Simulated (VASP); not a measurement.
Calculation: PBEsol GGA, VASP's PBE PAW potentials (set 64) (plane waves; VASP).

VASP input:

INCAR:
```
SYSTEM = ZnCu2SnS4
PREC = Accurate
ENCUT = 300
EDIFF = 1E-6
NELM = 100
ALGO = Normal
LREAL = .FALSE.
LASPH = .TRUE.
ISMEAR = 1
SIGMA = 0.136
GGA = PS
LMAXMIX = 4
LWAVE = .FALSE.
LCHARG = .FALSE.
ISIF = 2
ISYM = 0
```

### KPOINTS
```
Automatic mesh
0
gamma
 5 5 5
0.5 0.5 0.5
```

### POSCAR
```
ZnCu2SnS4
6.7469240
 -0.4082020192   0.4082020192   0.8165429164
  0.4082020192  -0.4082020192   0.8165429164
  0.4082020192   0.4082020192  -0.8165429164
Zn Cu Sn S
1 2 1 4
Cartesian
  0.0000000000   0.4082020192   0.4082714582
  0.0000000000   0.0000000000   0.0000000000
  0.4082020192   0.0000000000   0.4082714582
  0.0000000000   0.0000000000   0.8165429164
  0.1977738783   0.1921243623   0.2106517416
  0.1921243623   0.6186301601  -0.2106517416
  0.2104281409   0.2160776568   1.0271946580
  0.2160776568  -0.2104281409   0.6058911749
```

POTCAR, in this order: Zn Cu Sn_d S (PBE.64 set). Program: vasp_std.

Question: What will the output report for the number of irreducible k-points (NKPTS), largest plane-wave count, FFT grid (NGX, NGY, NGZ)?

Answer: 
```
Quantity                                       Value
--------------------------------------  ------------
number of irreducible k-points (NKPTS)            63
largest plane-wave count                        1995
FFT grid (NGX, NGY, NGZ)                40 × 40 × 40
```

The structure comes from a computed database's ZnCu2SnS4 entry. The cell was not relaxed at this level. The run is one of a series of settings (ISYM = 0 against the base run), some of them coarse on purpose.
